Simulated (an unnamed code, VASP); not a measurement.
**TiSe2 in two plane-wave programs**

Wanted: the spread between two codes on one cell, functional and k mesh. The cell is taken from a series of runs on this material, whose earlier steps may have relaxed, scaled, displaced or heated it; both programs get it as it stands.

Program: the unnamed code. Level of theory: plane waves, with VASP 6.6.1 beside it; PBEsol. Results are calculated unless marked as measured.

### Step 1. The starting structure

The cell holds 3 atoms: 1 Ti and 2 Se. Its edges and angles: a = 3.362 Å, b = 3.440 Å, c = 29.927 Å, α = 90.0°, β = 90.0°, γ = 119.3°. Vacuum lies along c.

Structure file:

```
Ti Se
1.0
     3.36204    0.00000    0.00000
    -1.68102    3.00166    0.00000
     0.00000    0.00000   29.92720
Ti Se
1 2
Direct
  0.00000 0.00000 0.33414
  0.33090 0.66180 0.38676
  0.66910 0.33820 0.28152
```

### Step 2. VASP: zone-centre phonons, PBEsol

Second derivatives magnify differences that forces hide, and they need a tight electronic threshold.

Lines of VASP's logs that name or quote its potential files are left out.

INCAR

```
SYSTEM = TiSe2
PREC = Accurate
ENCUT = 500
EDIFF = 1E-08
NELM = 120
ISMEAR = 1
SIGMA = 0.2
LREAL = .FALSE.
ALGO = Normal
GGA = PS
NBANDS = 18
LASPH = .TRUE.
LORBIT = 11
LWAVE = .FALSE.
LCHARG = .FALSE.
ISIF = 2
IBRION = 8
GGA_COMPAT = .FALSE.
NELMDL = -8
KPAR = 2
```

POSCAR

```
TiSe2
1.0
    3.3620395106      0.0000000000      0.0000000000
   -1.6810197553      3.0016614687      0.0000000000
    0.0000000000      0.0000000000     29.9272000000
Ti Se
1 2
Direct
    0.0000000000      0.0000000000      0.3341441899
    0.3308994322      0.6617988643      0.3867645126
    0.6691005679      0.3382011357      0.2815238672
```

KPOINTS

```
Automatic mesh
0
Gamma
15 15 1
0 0 0
```

The projector-augmented-wave data sets are Ti_sv and Se (PBE family, release 64).

Launch:

```console
mpirun -np 2 vasp_std
```

Numbers of over 12 decimals in the logs are rounded to 6 here.

Output:

```text
[banner, memory and clock lines left out]
running    2 mpi-ranks, on    1 nodes
 distrk:  each k-point on    1 cores,    2 groups
 distr:  one band on    1 cores,    1 groups

 POSCAR found type information on POSCAR TiSe
 POSCAR found :  2 types and       3 ions
|                                                                             |
|               ----> ADVICE to this user running VASP <----                  |
|                                                                             |
|     You enforced a specific xc type in the INCAR file but a different       |
|     [... a line on the potential file left out ...]
|     I HOPE YOU KNOW WHAT YOU ARE DOING!                                     |
|                                                                             |

 LDA part: xc-table for (Slater+PW92), standard interpolation
 POSCAR, INCAR and KPOINTS ok, starting setup
 FFT: planning ... GRIDC
 FFT: planning ... GRID_SOFT
 FFT: planning ... GRID
 WAVECAR not read
 entering main loop
       N       E                     dE             d eps       ncg     rms          rms(c)
DAV:   1     0.169686186672E+03    0.16969E+03   -0.10463E+04  2816   0.976E+02
DAV:   2     0.203362616305E+01   -0.16765E+03   -0.16352E+03  3092   0.238E+02
DAV:   3    -0.210653343225E+02   -0.23099E+02   -0.22952E+02  4002   0.828E+01
DAV:   4    -0.221336245647E+02   -0.10683E+01   -0.10653E+01  3138   0.171E+01
DAV:   5    -0.222111750839E+02   -0.77551E-01   -0.77535E-01  3556   0.363E+00
DAV:   6    -0.222115843910E+02   -0.40931E-03   -0.90219E-03  3308   0.465E-01
DAV:   7    -0.222121038921E+02   -0.51950E-03   -0.26578E-04  3486   0.689E-02
DAV:   8    -0.222121041156E+02   -0.22348E-06   -0.22329E-06  3372   0.746E-03    0.129E+01
DAV:   9    -0.207851990429E+02    0.14269E+01   -0.30406E+01  2654   0.433E+01    0.102E+01
DAV:  10    -0.198447144747E+02    0.94048E+00   -0.23176E+01  3012   0.344E+01    0.562E+00
DAV:  11    -0.193744919794E+02    0.47022E+00   -0.33268E+00  2546   0.149E+01    0.135E+00
DAV:  12    -0.193603202213E+02    0.14172E-01   -0.12604E-01  2588   0.286E+00    0.711E-01
DAV:  13    -0.193549460259E+02    0.53742E-02   -0.19101E-02  2950   0.102E+00    0.292E-01
DAV:  14    -0.193535500600E+02    0.13960E-02   -0.26473E-03  3086   0.411E-01    0.859E-02
[...]
DAV:  24    -0.193544187218E+02   -0.13175E-04   -0.77780E-07  2756   0.450E-03    0.788E-04
DAV:  25    -0.193544234526E+02   -0.47309E-05   -0.17905E-07  2960   0.205E-03    0.361E-04
DAV:  26    -0.193544257377E+02   -0.22850E-05   -0.56375E-08  2634   0.108E-03    0.329E-04
DAV:  27    -0.193544268203E+02   -0.10826E-05   -0.23309E-08  2420   0.112E-03    0.181E-04
DAV:  28    -0.193544270709E+02   -0.25064E-06   -0.11143E-09  2168   0.276E-04    0.128E-04
DAV:  29    -0.193544271925E+02   -0.12156E-06   -0.90763E-10  1860   0.281E-04    0.321E-05
DAV:  30    -0.193544272061E+02   -0.13681E-07    0.80602E-10  1594   0.879E-05    0.280E-05
DAV:  31    -0.193544272127E+02   -0.65193E-08    0.87423E-10  1508   0.466E-05
   1 F= -.19354427E+02 E0= -.19355032E+02  d E =0.181457E-02
 Linear response reoptimize wavefunctions to high precision
DAV:   1    -0.193544272142E+02   -0.15916E-08    0.91260E-10  1746   0.201E-05
DAV:   2    -0.193544272142E+02    0.72760E-11    0.92004E-10  1530   0.840E-06
 Linear response DOF=           6
 Linear response progress:
  Degree of freedom:   1/  6
       N       E                     dE             d eps       ncg     rms          rms(c)
RMM:   1    -0.711397100275E+00   -0.71140E+00    0.12752E+01  2320   0.132E+02
RMM:   2    -0.680721009535E+00    0.30676E-01   -0.32476E-01  3989   0.464E+00    0.228E-01
RMM:   3    -0.678298869622E+00    0.24221E-02   -0.24004E-02  4537   0.104E+00    0.115E-01
RMM:   4    -0.678309045645E+00   -0.10176E-04   -0.15371E-02  5430   0.504E-01    0.324E-02
RMM:   5    -0.679539144603E+00   -0.12301E-02   -0.12129E-03  5683   0.184E-01    0.177E-02
RMM:   6    -0.680126531969E+00   -0.58739E-03   -0.39009E-04  5452   0.885E-02    0.132E-02
[...]
RMM:  14    -0.686848784152E+00    0.17039E-05   -0.52234E-06  6194   0.216E-03    0.399E-05
RMM:  15    -0.686849370824E+00   -0.58667E-06   -0.42473E-06  6119   0.178E-03    0.295E-05
RMM:  16    -0.686849835039E+00   -0.46421E-06   -0.38199E-06  6030   0.152E-03    0.148E-05
RMM:  17    -0.686849809614E+00    0.25424E-07   -0.33185E-06  6312   0.133E-03    0.216E-05
RMM:  18    -0.686850081232E+00   -0.27162E-06   -0.30944E-06  5626   0.119E-03    0.143E-05
RMM:  19    -0.686850034680E+00    0.46551E-07   -0.27993E-06  5872   0.108E-03    0.277E-05
RMM:  20    -0.686850348824E+00   -0.31414E-06   -0.25705E-06  5428   0.984E-04    0.220E-05
RMM:  21    -0.686850445297E+00   -0.96472E-07   -0.24094E-06  5749   0.903E-04    0.207E-05
RMM:  22    -0.686850488853E+00   -0.43556E-07   -0.21715E-06  6238   0.833E-04    0.252E-05
RMM:  23    -0.686850512376E+00   -0.23524E-07   -0.20464E-06  6043   0.774E-04    0.284E-05
RMM:  24    -0.686850530285E+00   -0.17908E-07   -0.20191E-06  5900   0.723E-04    0.320E-05
RMM:  25    -0.686850552614E+00   -0.22329E-07   -0.18532E-06  5448   0.679E-04    0.358E-05
RMM:  26    -0.686850577387E+00   -0.24773E-07   -0.18751E-06  5209   0.643E-04    0.359E-05
[...]
RMM:  14    -0.766910050046E+00   -0.15993E-05   -0.74690E-06  5464   0.485E-03    0.786E-05
[...]
RMM:  21    -0.766911158971E+00    0.42951E-07    0.87081E-07  5751   0.178E-03    0.859E-05
RMM:  22    -0.766911307097E+00   -0.14813E-06    0.18824E-06  5840   0.160E-03    0.118E-04
RMM:  23    -0.766911362382E+00   -0.55285E-07   -0.47956E-07  6225   0.145E-03    0.141E-04
RMM:  24    -0.766911354080E+00    0.83025E-08   -0.11632E-06  5672   0.132E-03    0.159E-04
RMM:  25    -0.766911371049E+00   -0.16969E-07   -0.11576E-07  6013   0.120E-03    0.177E-04
RMM:  26    -0.766911396126E+00   -0.25077E-07    0.35174E-07  5329   0.111E-03    0.182E-04
RMM:  27    -0.766911430060E+00   -0.33934E-07    0.51733E-07  5771   0.102E-03    0.192E-04
RMM:  28    -0.766911468681E+00   -0.38621E-07    0.10595E-06  5710   0.938E-04    0.202E-04
 first order change of Fermi-energy  -0.45536E-03
 force on displaced ion       1 direction 3 :   0.000   0.550 -13.731
 Linear response progress:
  Degree of freedom:   4/  6
       N       E                     dE             d eps       ncg     rms          rms(c)
RMM:   1    -0.783389506015E-01   -0.78339E-01   -0.12649E-02  9956   0.148E+00
RMM:   2    -0.732611909051E-01    0.50778E-02   -0.49976E-03  7936   0.392E-01    0.740E-02
RMM:   3    -0.735861176024E-01   -0.32493E-03   -0.13316E-03  9420   0.144E-01    0.431E-02
RMM:   4    -0.739881490760E-01   -0.40203E-03   -0.32148E-04  9436   0.807E-02    0.823E-03
RMM:   5    -0.739789521998E-01    0.91969E-05   -0.96031E-05  9978   0.368E-02    0.592E-03
RMM:   6    -0.739781910277E-01    0.76117E-06   -0.18906E-05  9724   0.182E-02    0.350E-03
RMM:   7    -0.739809912961E-01   -0.28003E-05   -0.44059E-06  9857   0.915E-03    0.193E-03
RMM:   8    -0.739855235969E-01   -0.45323E-05   -0.14365E-06 10238   0.469E-03    0.731E-04
RMM:   9    -0.739869452460E-01   -0.14216E-05    0.56624E-07 10685   0.231E-03    0.264E-04
RMM:  10    -0.739875972002E-01   -0.65195E-06    0.50609E-08 10842   0.113E-03    0.966E-05
RMM:  11    -0.739878376038E-01   -0.24040E-06    0.12502E-06 10981   0.610E-04    0.226E-05
RMM:  12    -0.739877292534E-01    0.10835E-06   -0.32307E-07 11034   0.344E-04    0.187E-05
RMM:  13    -0.739877429984E-01   -0.13745E-07   -0.17360E-08 10939   0.205E-04    0.715E-06
RMM:  14    -0.739877251185E-01    0.17880E-07   -0.14490E-07 11155   0.131E-04    0.590E-06
RMM:  15    -0.739877343402E-01   -0.92217E-08   -0.15867E-08 11122   0.902E-05    0.264E-06
 first order change of Fermi-energy  -0.11352E-02
 force on displaced ion       2 direction 1 :  -3.585   0.001  -0.002
 Linear response progress:
  Degree of freedom:   5/  6
       N       E                     dE             d eps       ncg     rms          rms(c)
RMM:   1    -0.796420847173E-01   -0.79642E-01   -0.12474E-02  5650   0.149E+00
RMM:   2    -0.743683519831E-01    0.52737E-02   -0.51293E-03  4547   0.395E-01    0.763E-02
RMM:   3    -0.746961790710E-01   -0.32783E-03   -0.13164E-03  5327   0.146E-01    0.445E-02
RMM:   4    -0.750854864810E-01   -0.38931E-03   -0.32346E-04  5041   0.892E-02    0.207E-02
RMM:   5    -0.751085239566E-01   -0.23037E-04   -0.10134E-04  5286   0.528E-02    0.865E-03
RMM:   6    -0.750949235627E-01    0.13600E-04   -0.25313E-05  5820   0.233E-02    0.308E-03
RMM:   7    -0.750968156092E-01   -0.18920E-05   -0.58487E-06  5955   0.102E-02    0.114E-03
RMM:   8    -0.751010913152E-01   -0.42757E-05   -0.20281E-06  6057   0.481E-03    0.587E-04
RMM:   9    -0.751032513943E-01   -0.21601E-05   -0.11110E-06  6052   0.244E-03    0.195E-04
RMM:  10    -0.751034416391E-01   -0.19024E-06   -0.37123E-08  6137   0.128E-03    0.798E-05
RMM:  11    -0.751032633459E-01    0.17829E-06   -0.40446E-07  6114   0.692E-04    0.402E-05
RMM:  12    -0.751033377905E-01   -0.74445E-07   -0.62083E-07  6211   0.395E-04    0.241E-05
RMM:  13    -0.751033279392E-01    0.98513E-08   -0.13268E-07  6185   0.234E-04    0.132E-05
RMM:  14    -0.751033243434E-01    0.35958E-08   -0.24216E-07  6215   0.142E-04    0.716E-06
RMM:  15    -0.751033417153E-01   -0.17372E-07    0.73760E-09  6268   0.921E-05    0.603E-06
RMM:  16    -0.751033536637E-01   -0.11948E-07   -0.21502E-08  6179   0.658E-05    0.251E-06
RMM:  17    -0.751033483931E-01    0.52706E-08   -0.22401E-08  6227   0.502E-05    0.157E-06
 first order change of Fermi-energy   0.14934E-02
 force on displaced ion       2 direction 2 :   0.000  -3.704   0.259
 Linear response progress:
  Degree of freedom:   6/  6
       N       E                     dE             d eps       ncg     rms          rms(c)
RMM:   1    -0.132891268241E+00   -0.13289E+00    0.42201E-04  5673   0.167E+00
RMM:   2    -0.126034511767E+00    0.68568E-02   -0.52498E-03  4631   0.412E-01    0.133E-01
RMM:   3    -0.126247295309E+00   -0.21278E-03   -0.10761E-03  4699   0.207E-01    0.120E-01
RMM:   4    -0.126280482107E+00   -0.33187E-04   -0.52101E-04  4849   0.157E-01    0.610E-02
RMM:   5    -0.126423377339E+00   -0.14290E-03   -0.19375E-04  5517   0.718E-02    0.167E-02
RMM:   6    -0.126400776526E+00    0.22601E-04   -0.52720E-05  5689   0.382E-02    0.817E-03
RMM:   7    -0.126394981157E+00    0.57954E-05   -0.12455E-05  5968   0.182E-02    0.474E-03
RMM:   8    -0.126394389256E+00    0.59190E-06   -0.20707E-06  5957   0.931E-03    0.226E-03
RMM:   9    -0.126398149188E+00   -0.37599E-05   -0.35552E-06  5913   0.467E-03    0.110E-03
RMM:  10    -0.126398766400E+00   -0.61721E-06    0.47270E-06  5645   0.326E-03    0.616E-04
RMM:  11    -0.126397915357E+00    0.85104E-06   -0.21422E-07  5773   0.169E-03    0.847E-05
RMM:  12    -0.126397984881E+00   -0.69524E-07   -0.96159E-07  5942   0.865E-04    0.714E-05
RMM:  13    -0.126397928769E+00    0.56112E-07    0.43308E-07  5949   0.522E-04    0.599E-05
RMM:  14    -0.126398012582E+00   -0.83814E-07   -0.20827E-07  5882   0.317E-04    0.412E-05
RMM:  15    -0.126398002801E+00    0.97816E-08    0.30870E-07  5366   0.256E-04    0.456E-05
RMM:  16    -0.126398065128E+00   -0.62327E-07    0.25464E-07  5935   0.162E-04    0.101E-05
RMM:  17    -0.126398087677E+00   -0.22549E-07    0.92039E-08  6009   0.106E-04    0.108E-05
RMM:  18    -0.126398118939E+00   -0.31262E-07    0.18285E-07  5867   0.877E-05    0.438E-06
RMM:  19    -0.126398128368E+00   -0.94290E-08    0.80971E-08  6031   0.695E-05    0.819E-06
 first order change of Fermi-energy   0.11623E+00
 force on displaced ion       2 direction 3 :   0.000   0.277  -9.079
 Linear response finished
```

From OUTCAR (step 2):

```text
ion  position               nearest neighbor table
   1  0.000  0.000  0.334-   3 2.52   2 2.52   2 2.52   3 2.52   3 2.53   2 2.53
   2  0.331  0.662  0.387-   1 2.52   1 2.52   1 2.53
   3  0.669  0.338  0.282-   1 2.52   1 2.52   1 2.53

  LATTYP: Found a base centered orthorhombic cell.
 ALAT       =     3.3620395106
 B/A-ratio  =     1.7856193892
 C/A-ratio  =     8.9015015754

 Subroutine GETGRP returns: Found  4 space group operations
 (whereof  2 operations were pure point group operations)

The static configuration has the point symmetry C_1h.
 The point group associated with its full space group is C_2h.

 Found     64 irreducible k-points:

   k-points           NKPTS =     64   k-points in BZ     NKDIM =     64   number of bands    NBANDS=     18

   dimension x,y,z NGX =    28 NGY =   28 NGZ =  224
   dimension x,y,z NGXF=    56 NGYF=   56 NGZF=  448

   ENCUT  =  500.0 eV  36.75 Ry    6.06 a.u.   6.13  6.27 54.56*2*pi/ulx,y,z

   NELECT =      24.0000    total number of electrons

 k-points in reciprocal lattice and weights: Automatic mesh
   0.00000000  0.00000000  0.00000000       0.004
   0.06666667 -0.00000000  0.00000000       0.018
   0.13333333  0.00000000  0.00000000       0.018
   0.20000000  0.00000000  0.00000000       0.018
   0.26666667  0.00000000  0.00000000       0.018
   0.33333333 -0.00000000  0.00000000       0.018
   0.40000000  0.00000000  0.00000000       0.018
   0.46666667 -0.00000000  0.00000000       0.018
   0.00000000  0.06666667  0.00000000       0.009
[...]
0.00000000  0.46666667  0.00000000       0.009
   0.06666667  0.46666667  0.00000000       0.009

 average (electrostatic) potential at core
       1 -84.3242       2 -60.9390       3 -60.9390

  Total        1.3285467      0.3404932      0.0797512      0.0000000     -0.0006715      0.0000000
  in kB        7.0478523      1.8062941      0.4230746      0.0000000     -0.0035623      0.0000000
  external PRESSURE =       3.0924070 kB  Pullay stress =       0.0000000 kB

  energy-cutoff  :      500.00
  volume of cell :      302.02
      direct lattice vectors                 reciprocal lattice vectors
     3.362039511  0.000000000  0.000000000     0.297438503  0.166574414  0.000000000
    -1.681019755  3.001661469  0.000000000     0.000000000  0.333148828  0.000000000
     0.000000000  0.000000000 29.927200000     0.000000000  0.000000000  0.033414419

 POSITION                                       TOTAL-FORCE (eV/Angst)
 -----------------------------------------------------------------------------------
      0.00000      0.00000     10.00000         0.000000      0.000000      0.000000
      0.00000      1.98650     11.57478         0.000000     -0.000251      0.029216
      1.68102      1.01517      8.42522         0.000000      0.000251     -0.029216
 -----------------------------------------------------------------------------------
    total drift:                               -0.000000     -0.000000      0.000051

 Eigenvectors and eigenvalues of the dynamical matrix
 ----------------------------------------------------

   1 f  =    9.566109 THz    60.105634 2PiTHz  319.091042 cm-1    39.562229 meV
             X         Y         Z           dx          dy          dz
      0.000000  0.000000 10.000000     0.000000   -0.049085    0.874773
      0.000000  1.986496 11.574779     0.000000    0.018944   -0.340328
      1.681020  1.015165  8.425221    -0.000000    0.018944   -0.340328

   2 f  =    5.918194 THz    37.185113 2PiTHz  197.409719 cm-1    24.475675 meV
             X         Y         Z           dx          dy          dz
      0.000000  0.000000 10.000000     0.000000   -0.000000   -0.000000
      0.000000  1.986496 11.574779     0.000000    0.031498   -0.706405
      1.681020  1.015165  8.425221    -0.000000   -0.031498    0.706405

   3 f  =    5.104037 THz    32.069609 2PiTHz  170.252344 cm-1    21.108591 meV
             X         Y         Z           dx          dy          dz
      0.000000  0.000000 10.000000     0.000000    0.874165    0.049208
      0.000000  1.986496 11.574779    -0.000000   -0.341108   -0.018786
      1.681020  1.015165  8.425221     0.000000   -0.341108   -0.018786

   4 f  =    4.806978 THz    30.203133 2PiTHz  160.343524 cm-1    19.880054 meV
             X         Y         Z           dx          dy          dz
      0.000000  0.000000 10.000000    -0.875713    0.000000    0.000000
      0.000000  1.986496 11.574779     0.341414   -0.000000   -0.000000
      1.681020  1.015165  8.425221     0.341414    0.000000    0.000000

   5 f  =    4.099674 THz    25.759012 2PiTHz  136.750407 cm-1    16.954882 meV
             X         Y         Z           dx          dy          dz
      0.000000  0.000000 10.000000    -0.000000   -0.000000    0.000000
      0.000000  1.986496 11.574779    -0.707107   -0.000000   -0.000000
      1.681020  1.015165  8.425221     0.707107    0.000000    0.000000

   6 f  =    4.094253 THz    25.724952 2PiTHz  136.569590 cm-1    16.932464 meV
             X         Y         Z           dx          dy          dz
      0.000000  0.000000 10.000000    -0.000000   -0.000000   -0.000000
      0.000000  1.986496 11.574779    -0.000000    0.706405    0.031498
      1.681020  1.015165  8.425221     0.000000   -0.706405   -0.031498

   7 f/i=    0.001654 THz     0.010391 2PiTHz    0.055166 cm-1     0.006840 meV
             X         Y         Z           dx          dy          dz
      0.000000  0.000000 10.000000    -0.000000   -0.286932   -0.387720
      0.000000  1.986496 11.574779    -0.000000   -0.368198   -0.498099
      1.681020  1.015165  8.425221    -0.000000   -0.368198   -0.498099

   8 f/i=    0.002698 THz     0.016955 2PiTHz    0.090010 cm-1     0.011160 meV
             X         Y         Z           dx          dy          dz
      0.000000  0.000000 10.000000     0.482833   -0.000000   -0.000000
      0.000000  1.986496 11.574779     0.619222   -0.000000   -0.000000
      1.681020  1.015165  8.425221     0.619222   -0.000000   -0.000000

   9 f/i=    0.006266 THz     0.039368 2PiTHz    0.208999 cm-1     0.025913 meV
             X         Y         Z           dx          dy          dz
      0.000000  0.000000 10.000000    -0.000000   -0.388712    0.286399
      0.000000  1.986496 11.574779    -0.000000   -0.497712    0.368405
      1.681020  1.015165  8.425221    -0.000000   -0.497712    0.368405

 ELASTIC MODULI CONTR FROM IONIC RELAXATION (kBar)
 Direction    XX          YY          ZZ          XY          YZ          ZX
 --------------------------------------------------------------------------------
 XX         -91.4791    -58.6746   -152.4092      0.0000     47.4233     -0.0000
 YY         -58.6746    -74.3660   -136.9655      0.0000    -37.3487     -0.0000
 ZZ        -152.4092   -136.9655   -295.7779      0.0000      6.6717     -0.0000
 XY           0.0000      0.0000      0.0000    -17.7244     -0.0000     47.2958
 YZ          47.4233    -37.3487      6.6717     -0.0000   -149.6040      0.0000
 ZX          -0.0000     -0.0000     -0.0000     47.2958      0.0000   -126.2045
 --------------------------------------------------------------------------------
```

(Continued in part 2 of 2.)

[Lines on the potential files, build, host, timing and source positions are cut from VASP's logs without a mark.]

[Logs are printed without paths, hosts, clocks, repeated set-up lines and the standing remarks that a program may print on its own settings, such as how far it seeks lower states.]

[Hosts, paths, dates, database ids (printed as entryN), source tags and the programs' standing remarks are cut or masked in the printed files.]

[VASP runs that did not converge can be left out without a line of their own.]
